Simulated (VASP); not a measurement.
Given:

```xyz
2
Lattice="2.8796 0.0000 0.0000 0.0000 2.8796 0.0000 0.0000 0.0000 2.8796" Properties=species:S:1:pos:R:3 pbc="T T T"
Ti     0.0000     0.0000     0.0000
Co     1.4398     1.4398     1.4398
```

The numbers are results of revTPSS meta-GGA, VASP's PBE PAW potentials (set 64) (plane waves; VASP), not measurements. Run with 520 eV cut-off, 12×12×12 Γ-centred mesh, first-order Methfessel-Paxton smearing of 0.10 eV, potentials Ti_sv Co.

Task: The job: TiCo (CsCl type), 2 atoms, revTPSS, static run, 520 eV, 12×12×12 Γ-centred mesh. Roughly how much core time does it take on a busy server core?

Result: About 2 core-minutes (one run on a shared machine, a rough figure). It had 84 irreducible k-points, 14 bands, up to 660 plane waves and 23 electronic steps.

The compound is TiCo in the CsCl type structure. This cell is one point of a volume scan, at 0.94 of the reference volume.
